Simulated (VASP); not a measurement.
# BaPb3 (Fm-3m) in VASP: a series of runs

BaPb3 is run at these levels: PBEsol; tasks: single point, relaxation of cell and atoms.

Program: VASP 6.6.1. These are calculated values, not measurements. Logs are shortened: lines on timing, memory, paths and dates and some standing lists are left out, and cuts for length are marked.

## 1. The cell of the first run

Symmetry: Fm-3m, No. 225, cubic system. Conventional cell: a = 8.076 Å, b = 8.076 Å, c = 8.076 Å, α = 90.00°, β = 90.00°, γ = 90.00°. Within 4.6 Å of Ba (site symmetry m-3m) lie 14 Pb at 3.50 to 4.04 Å. Pb (site symmetry m-3m) has 8 Pb at 3.50 Å and 6 Ba at 4.04 Å within 4.6 Å. Pb (site symmetry -43m) has 4 Ba at 3.50 Å and 10 Pb at 3.50 to 4.04 Å within 4.6 Å.

## 2. Single point, PBEsol

INCAR reads:

```
ALGO = Normal
EDIFF = 1E-6
ENCUT = 500
GGA = PS
GGA_COMPAT = F
ISIF = 2
ISMEAR = 0
LASPH = T
LCHARG = F
LREAL = F
LWAVE = F
NBANDS = 34
NELM = 120
PREC = Accurate
SIGMA = 0.1
```

KPOINTS reads:

```
k-points
0
Gamma
  5 5 5
```

POSCAR reads:

```
BaPb3
1.0
    0.0000000000      4.0379566939      4.0379566939
    4.0379566939      0.0000000000      4.0379566939
    4.0379566939      4.0379566939      0.0000000000
Ba Pb
1 3
Direct
    0.0000000000      0.0000000000      0.0000000000
    0.5000000000      0.5000000000      0.5000000000
    0.2500000000      0.2500000000      0.2500000000
    0.7500000000      0.7500000000      0.7500000000
```

Potentials or basis: VASP PAW PBE potentials, release 64 (Ba_sv, Pb_d).

The run is started by

```sh
> cat potpaw_PBE.64/Ba_sv/POTCAR potpaw_PBE.64/Pb_d/POTCAR > POTCAR
> mpirun -np 1 vasp_std > vasp.out
```

OUTCAR:

```text
EDIFF = 1E-6
   ENCUT = 500
   GGA = PS
   ISIF = 2
   ISMEAR = 0
   LASPH = T
   LREAL = F
   NELM = 120
   PREC = Accurate

 ion  position               nearest neighbor table
   1  0.000  0.000  0.000-   4 3.50   4 3.50   4 3.50   3 3.50   4 3.50   3 3.50   3 3.50   3 3.50
                             2 4.04   2 4.04   2 4.04   2 4.04   2 4.04   2 4.04
   2  0.500  0.500  0.500-   3 3.50   3 3.50   3 3.50   3 3.50   4 3.50   4 3.50   4 3.50   4 3.50
                             1 4.04   1 4.04   1 4.04   1 4.04   1 4.04   1 4.04
   3  0.250  0.250  0.250-   1 3.50   1 3.50   1 3.50   1 3.50   2 3.50   2 3.50   2 3.50   2 3.50
                             4 4.04   4 4.04   4 4.04   4 4.04   4 4.04   4 4.04
   4  0.750  0.750  0.750-   2 3.50   2 3.50   2 3.50   1 3.50   2 3.50   1 3.50   1 3.50   1 3.50
                             3 4.04   3 4.04   3 4.04   3 4.04   3 4.04   3 4.04

  LATTYP: Found a face centered cubic cell.
 ALAT       =     8.0759133878

  Lattice vectors:

 A1 = (   0.0000000000,   4.0379566939,   4.0379566939)
 A2 = (   4.0379566939,   0.0000000000,   4.0379566939)
 A3 = (   4.0379566939,   4.0379566939,   0.0000000000)

Analysis of symmetry for initial positions (statically):
=====================================================================
 Subroutine PRICEL returns:
 Original cell was already a primitive cell.

 Routine SETGRP: Setting up the symmetry group for a
 face centered cubic supercell.

 Subroutine GETGRP returns: Found 48 space group operations
 (whereof 48 operations were pure point group operations)
 out of a pool of 48 trial point group operations.

The static configuration has the point symmetry O_h .

Analysis of symmetry for dynamics (positions and initial velocities):
=====================================================================
 Subroutine PRICEL returns:
 Original cell was already a primitive cell.

 Routine SETGRP: Setting up the symmetry group for a
 face centered cubic supercell.

 Subroutine GETGRP returns: Found 48 space group operations
 (whereof 48 operations were pure point group operations)
 out of a pool of 48 trial point group operations.

The dynamic configuration has the point symmetry O_h .

 Subroutine INISYM returns: Found 48 space group operations
 (whereof 48 operations are pure point group operations),
 and found     1 'primitive' translations

----------------------------------------------------------------------------------------

                                     Primitive cell

  volume of cell :     131.6785

  direct lattice vectors                    reciprocal lattice vectors
     0.000000000  4.037956694  4.037956694    -0.123825003  0.123825003  0.123825003
     4.037956694  0.000000000  4.037956694     0.123825003 -0.123825003  0.123825003
     4.037956694  4.037956694  0.000000000     0.123825003  0.123825003 -0.123825003

  length of vectors
     5.710533121  5.710533121  5.710533121     0.214471197  0.214471197  0.214471197

  position of ions in fractional coordinates (direct lattice)
     0.000000000  0.000000000  0.000000000
     0.500000000  0.500000000  0.500000000
     0.250000000  0.250000000  0.250000000
     0.750000000  0.750000000  0.750000000

  ion indices of the primitive-cell ions
   primitive index   ion index
                 1           1
                 2           2
                 3           3
                 4           4

----------------------------------------------------------------------------------------

 KPOINTS: k-points

Automatic generation of k-mesh.
 Grid dimensions read from file:
 generate k-points for:    5    5    5

 Generating k-lattice:

  Cartesian coordinates                     Fractional coordinates (reciprocal lattice)
    -0.024765001  0.024765001  0.024765001     0.200000000  0.000000000  0.000000000
     0.024765001 -0.024765001  0.024765001     0.000000000  0.200000000  0.000000000
     0.024765001  0.024765001 -0.024765001     0.000000000  0.000000000  0.200000000

  Length of vectors
     0.042894239  0.042894239  0.042894239

  Shift w.r.t. Gamma in fractional coordinates (k-lattice)
     0.000000000  0.000000000  0.000000000

 Subroutine IBZKPT returns following result:
 ===========================================

 Found     10 irreducible k-points:

 Following reciprocal coordinates:
            Coordinates               Weight
  0.000000  0.000000  0.000000      1.000000
  0.200000  0.000000  0.000000      8.000000
  0.400000  0.000000  0.000000      8.000000
  0.200000  0.200000  0.000000      6.000000
  0.400000  0.200000  0.000000     24.000000
 -0.400000  0.200000  0.000000     24.000000
 -0.200000  0.200000  0.000000     12.000000
  0.400000  0.400000  0.000000      6.000000
 -0.400000  0.400000  0.000000     12.000000
 -0.400000  0.400000  0.200000     24.000000
   k-points           NKPTS =     10   k-points in BZ     NKDIM =     10   number of bands    NBANDS=     34
   number of dos      NEDOS =    301   number of ions     NIONS =      4
   total plane-waves  NPLWV =  74088
   dimension x,y,z NGX =    42 NGY =   42 NGZ =   42
   dimension x,y,z NGXF=    84 NGYF=   84 NGZF=   84
   ions per type =               1   3
   NGX,Y,Z   is equivalent  to a cutoff of  12.23, 12.23, 12.23 a.u.
   NGXF,Y,Z  is equivalent  to a cutoff of  24.45, 24.45, 24.45 a.u.
 SYSTEM =  unknown system
   PREC   = accura    normal or accurate (medium, high low for compatibility)
   ISTART =      0    job   : 0-new  1-cont  2-samecut
   ICHARG =      2    charge: 1-file 2-atom 10-const
   ISPIN  =      1    spin polarized calculation?
   LNONCOLLINEAR =      F non collinear calculations
   LSORBIT =      F    spin-orbit coupling
   LASPH  =      T    aspherical Exc in radial PAW
   ENCUT  =  500.0 eV  36.75 Ry    6.06 a.u.  10.41 10.41 10.41*2*pi/ulx,y,z
   NELM   =    120;   NELMIN=  2; NELMDL= -5     # of ELM steps
   EDIFF  = 0.1E-05   stopping-criterion for ELM
   LREAL  =      F    real-space projection
   EDIFFG = 0.1E-04   stopping-criterion for IOM
   NSW    =      0    number of steps for IOM
   IBRION =     -1    ionic relax: 0-MD 1-quasi-New 2-CG
   NFREE  =      0    steps in history (QN), initial steepest desc. (CG)
   ISIF   =      2    stress and relaxation
   ISYM   =      2    0-nonsym 1-usesym 2-fastsym
   POTIM  = 0.5000    time-step for ionic-motion
   TEBEG  =    0.0;   TEEND  =   0.0 temperature during run
   PSTRESS=    0.0 pullay stress
   NELECT =      52.0000    total number of electrons
   NUPDOWN=      -1.0000    fix difference up-down
   EMIN   =  10.00;   EMAX   =-10.00  energy-range for DOS
   EFERMI =   0.00;   METHOD = LEGACY
   ISMEAR =     0;   SIGMA  =   0.10  broadening in eV -4-tet -1-fermi 0-gaus
   EFERMI_NEDOS =   21; number of points for ismear=-14 and -15
   IALGO  =     38    algorithm
   IMIX   =      4    mixing-type and parameters
     AMIX     =   0.40;   BMIX     =  1.00
     AMIX_MAG =   1.60;   BMIX_MAG =  1.00
  volume/ion in A,a.u.               =      32.92       222.15
  Fermi-wavevector in a.u.,A,eV,Ry     =   1.201077  2.269707 19.627583  1.442587
  Thomas-Fermi vector in A             =   2.336896
   LORBIT       =      0    0 simple, 1 ext, 2 COOP (PROOUT), +10 PAW based schemes
   GGA     = PS    functional components
   LHFCALC =     F    Hartree Fock is set to
   AEXX    =    0.0000 exact exchange contribution
   IVDW    =     0    specifies the selected vdW correction
   LEPSILON=     F    determine dielectric tensor
   LRPA    =     F    only Hartree local field effects (RPA)
 non-spin polarized calculation
 Gauss-broadening in eV      SIGMA  =   0.10
  energy-cutoff  :      500.00
  volume of cell :      131.68
 maximum number of plane-waves:      3383
 NGX is ok and might be reduce to    42
   NGX = 21   NGY = 21   NGZ = 21

 number of electron      51.9999986 magnetization

 Free energy of the ion-electron system (eV)
  ---------------------------------------------------
  ext. energy  EPLUGINS =         0.00000000
  ---------------------------------------------------
  free energy    TOTEN  =       -15.17184511 eV

  energy without entropy =      -15.15056760  energy(sigma->0) =      -15.16120636

 E-fermi :   5.8916     XC(G=0):  -9.9406

 val. band max:        5.8175331535   @ k =  -0.2000   0.2000   0.0000
 cond. band min:       5.9106829297   @ k =   0.4000   0.2000   0.0000
 fundamental gap:      0.0931497762
 Fermi energy:         5.8916424100

 k-point     1 :       0.0000    0.0000    0.0000
  band No.  band energies     occupation
      1     -22.2454      2.00000
      2     -11.1101      2.00000
      3     -11.1101      2.00000
      4     -11.0997      2.00000
      5     -11.0997      2.00000
      6     -11.0997      2.00000
[... 26 lines left out ...]
     33       8.8822      0.00000
     34      11.7607      0.00000

 k-point     2 :       0.2000    0.0000    0.0000
  band No.  band energies     occupation
      1     -22.2445      2.00000
      2     -11.1225      2.00000
      3     -11.1225      2.00000
      4     -11.1202      2.00000
      5     -11.0926      2.00000
      6     -11.0926      2.00000
[... 26 lines left out ...]
     33       8.6259      0.00000
     34      11.9919      0.00000

 k-point     3 :       0.4000    0.0000    0.0000
  band No.  band energies     occupation
      1     -22.2430      2.00000
      2     -11.1362      2.00000
      3     -11.1362      2.00000
      4     -11.0993      2.00000
      5     -11.0589      2.00000
      6     -11.0589      2.00000
[... 26 lines left out ...]
     33      10.0876      0.00000
     34      10.2093      0.00000
[... 186 lines left out ...]
 k-point     9 :      -0.4000    0.4000    0.0000
  band No.  band energies     occupation
      1     -22.2419      2.00000
      2     -11.1297      2.00000
      3     -11.1229      2.00000
      4     -11.0915      2.00000
      5     -11.0857      2.00000
      6     -11.0662      2.00000
[... 26 lines left out ...]
     33      10.0685      0.00000
     34      10.8384      0.00000

 k-point    10 :      -0.4000    0.4000    0.2000
  band No.  band energies     occupation
      1     -22.2421      2.00000
      2     -11.1253      2.00000
      3     -11.1211      2.00000
      4     -11.0976      2.00000
      5     -11.0878      2.00000
      6     -11.0687      2.00000
[... 26 lines left out ...]
     33      10.3589      0.00000
     34      10.4199      0.00000

------------------------ aborting loop because EDIFF is reached ----------------------------------------

  FORCE on cell =-STRESS in cart. coord.  units (eV):
  Direction    XX          YY          ZZ          XY          YZ          ZX
  --------------------------------------------------------------------------------------
  -------------------------------------------------------------------------------------
  Total        0.1718539      0.1718539      0.1718539     -0.0000000      0.0000000     -0.0000000
  in kB        2.0910046      2.0910046      2.0910046     -0.0000000      0.0000000     -0.0000000
  external PRESSURE =       2.0910046 kB  Pullay stress =       0.0000000 kB

 VOLUME and BASIS-vectors are now :
 -----------------------------------------------------------------------------
  energy-cutoff  :      500.00
  volume of cell :      131.68
      direct lattice vectors                 reciprocal lattice vectors
     0.000000000  4.037956694  4.037956694    -0.123825003  0.123825003  0.123825003
     4.037956694  0.000000000  4.037956694     0.123825003 -0.123825003  0.123825003
     4.037956694  4.037956694  0.000000000     0.123825003  0.123825003 -0.123825003

 POSITION                                       TOTAL-FORCE (eV/Angst)
 -----------------------------------------------------------------------------------
      0.00000      0.00000      0.00000        -0.000000     -0.000000     -0.000000
      4.03796      4.03796      4.03796        -0.000000     -0.000000     -0.000000
      2.01898      2.01898      2.01898         0.000000      0.000000      0.000000
      6.05694      6.05694      6.05694        -0.000000     -0.000000      0.000000
 -----------------------------------------------------------------------------------
    total drift:                               -0.000000     -0.000000      0.000000

  FREE ENERGIE OF THE ION-ELECTRON SYSTEM (eV)
  ---------------------------------------------------
  free  energy   TOTEN  =       -15.1718451143 eV

  energy  without entropy=      -15.1505675958  energy(sigma->0) =      -15.16120636
```

Wall time 41 s (1 thread of Intel Xeon Platinum 8375C at 2.90GHz (Ice Lake), shared host); peak memory 0.26 GiB.

What came out:

```
Free energy            : -15.1718 eV
Pressure               : 0.2 GPa
Band gap on the k mesh : zero (bands 26 and 27 overlap by 1.78 eV)
```

Caveat: the PAW data sets were made with another functional, which shifts forces and pressure a little; spin-orbit coupling is left out, which moves the levels of the heavy elements.

## 3. Relaxation of cell and atoms, PBEsol

This run uses another cell than the first one, of 33.59 Å³/atom.

INCAR reads:

```
PREC = Accurate ; ENCUT = 500
EDIFF = 1E-7 ; ISMEAR = 0
SIGMA = 0.1 ; LREAL = F
LASPH = T ; NELM = 120
ALGO = Normal ; ISIF = 3
LWAVE = F ; LCHARG = F
GGA = PS ; IBRION = 2
NSW = 80 ; EDIFFG = -0.02
GGA_COMPAT = F ; NELMIN = 4
```

KPOINTS reads:

```
regular mesh
0
Gamma
  5 5 5
```

POSCAR reads:

```
BaPb3
1.0
    0.0000000000      4.0650000000      4.0650000000
    4.0650000000      0.0000000000      4.0650000000
    4.0650000000      4.0650000000      0.0000000000
Ba Pb
1 3
Direct
    0.0000000000      0.0000000000      0.0000000000
    0.5000000000      0.5000000000      0.5000000000
    0.2500000000      0.2500000000      0.2500000000
    0.7500000000      0.7500000000      0.7500000000
```

Potentials or basis: VASP PAW PBE potentials, release 64 (Ba_sv, Pb_d).

The run is started by

```sh
> cat potpaw_PBE.64/Ba_sv/POTCAR potpaw_PBE.64/Pb_d/POTCAR > POTCAR
> mpirun -np 1 vasp_std > vasp.out
```

OUTCAR:

```text
PREC = Accurate
   ENCUT = 500
   EDIFF = 1E-7
   ISMEAR = 0
   LREAL = F
   LASPH = T
   NELM = 120
   ISIF = 3
   GGA = PS
   IBRION = 2
   NSW = 80
   EDIFFG = -0.02
   NELMIN = 4

 ion  position               nearest neighbor table
   1  0.000  0.000  0.000-   4 3.52   4 3.52   4 3.52   3 3.52   3 3.52   3 3.52   4 3.52   3 3.52
                             2 4.07   2 4.07   2 4.07   2 4.07   2 4.07   2 4.07
   2  0.500  0.500  0.500-   3 3.52   3 3.52   3 3.52   4 3.52   4 3.52   4 3.52   4 3.52   3 3.52
                             1 4.07   1 4.07   1 4.07   1 4.07   1 4.07   1 4.07
   3  0.250  0.250  0.250-   1 3.52   1 3.52   1 3.52   2 3.52   2 3.52   2 3.52   2 3.52   1 3.52
[... 578 lines left out ...]
  -------------------------------------------------------------------------------------
  Total        0.0597417      0.0597417      0.0597417      0.0000000      0.0000000     -0.0000000
  in kB        0.7240786      0.7240786      0.7240786      0.0000000      0.0000000     -0.0000000
  external PRESSURE =       0.7240786 kB  Pullay stress =       0.0000000 kB

 VOLUME and BASIS-vectors are now :
 -----------------------------------------------------------------------------
  energy-cutoff  :      500.00
  volume of cell :      132.19
      direct lattice vectors                 reciprocal lattice vectors
     0.000000000  4.043189603  4.043189603    -0.123664742  0.123664742  0.123664742
     4.043189603 -0.000000000  4.043189603     0.123664742 -0.123664742  0.123664742
     4.043189603  4.043189603  0.000000000     0.123664742  0.123664742 -0.123664742

 POSITION                                       TOTAL-FORCE (eV/Angst)
 -----------------------------------------------------------------------------------
      0.00000      0.00000      0.00000         0.000000     -0.000000     -0.000000
      4.04319      4.04319      4.04319         0.000000     -0.000000     -0.000000
      2.02159      2.02159      2.02159         0.000000      0.000000      0.000000
      6.06478      6.06478      6.06478        -0.000000     -0.000000     -0.000000
 -----------------------------------------------------------------------------------
    total drift:                               -0.000000     -0.000000      0.000000

  FREE ENERGIE OF THE ION-ELECTRON SYSTEM (eV)
  ---------------------------------------------------
  free  energy   TOTEN  =       -15.1732428556 eV

  energy  without entropy=      -15.1518987217  energy(sigma->0) =      -15.16257079

 reached required accuracy - stopping structural energy minimisation
```

Wall time 70 s (1 thread of Intel Xeon Platinum 8375C at 2.90GHz (Ice Lake), shared host); peak memory 0.28 GiB.

Results:

```yaml
Free_energy: -15.1732 eV
Relaxed_volume: 33.05 Å³/atom
Relaxed_cell: a = 5.718 Å, b = 5.718 Å, c = 5.718 Å, α = 60.00°, β = 60.00°, γ = 60.00°
Space_group_after_relaxing_to_0.1_Å: Fm-3m (No. 225)
Energy_gained_by_relaxing: 0.8 meV/atom
Ionic_steps: 2
Pressure_after_relaxing: 0.1 GPa
Band_gap_on_the_k_mesh: zero (bands 26 and 27 overlap by 1.76 eV)
```

Step by step:
```tsv
step	energy change (eV)	largest force (eV/Å)	pressure (GPa)	volume (Å³)
1	0.0000	0.0000	-0.53	134.34
2	-0.0031	0.0000	0.07	132.19
```

Final structure:
```xyz
4
Lattice="0.0000 4.0432 4.0432 4.0432 0.0000 4.0432 4.0432 4.0432 0.0000" Properties=species:S:1:pos:R:3 pbc="T T T"
Ba    0.0000    0.0000    0.0000
Pb    4.0432    4.0432    4.0432
Pb    2.0216    2.0216    2.0216
Pb    6.0648    6.0648    6.0648
```

Levels at points of the mesh, in eV from the Fermi level:
```
           k point  band 23  band 24  band 25  band 26  band 27  band 28  band 29  band 30
(0.00, 0.00, 0.00)    -2.10    -2.10    -2.10    -0.81    -0.81    -0.81     1.63     1.63
```

Caveat: the PAW data sets were made with another functional, which shifts forces and pressure a little; spin-orbit coupling is left out, which moves the levels of the heavy elements.

The gap in the log of VASP goes by the Fermi energy; the results here count the filled bands.